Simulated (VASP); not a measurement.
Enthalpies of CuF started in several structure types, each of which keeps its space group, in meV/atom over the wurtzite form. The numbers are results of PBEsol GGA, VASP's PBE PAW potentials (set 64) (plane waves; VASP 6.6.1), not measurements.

| P (GPa) | CsCl type | wurtzite | NiAs type |
|---|---|---|---|
| 0 | 180 | 0 | 143 |
| 5 | 153 | 0 | 80 |
| 10 | 132 | 0 | 63 |
| 20 | 98 | 0 | 35 |
| 30 | 70 | 0 | 12 |
| 45 | 34 | 0 | -18 |

The cells are hypothetical, built from structure prototypes. The wurtzite form keeps its space group but is strongly stretched along c at every pressure (a = 2.75 and c = 6.76 Å at 0 GPa), so it is far from ideal wurtzite, and a less stretched wurtzite cell was not compared. The NiAs-type cell changes shape between the first two pressures without changing its space group: a = 3.14 and c = 5.32 Å at 0 GPa, but a = 2.66 and c = 6.47 Å at 5 GPa. Its first value therefore belongs to another local minimum than the second, and the steep drop between them is not a smooth effect of pressure.

Question: Reading from the table, which of these forms has the lowest enthalpy at zero pressure, and near what pressure, by linear interpolation, does another take over?

Answer: The wurtzite form is lowest at zero pressure; NiAs type takes over from wurtzite near 36 GPa (by linear interpolation, static lattice, among these forms alone).

Structures that changed their space group on the way, and pressures that one of them lacks, are left out.
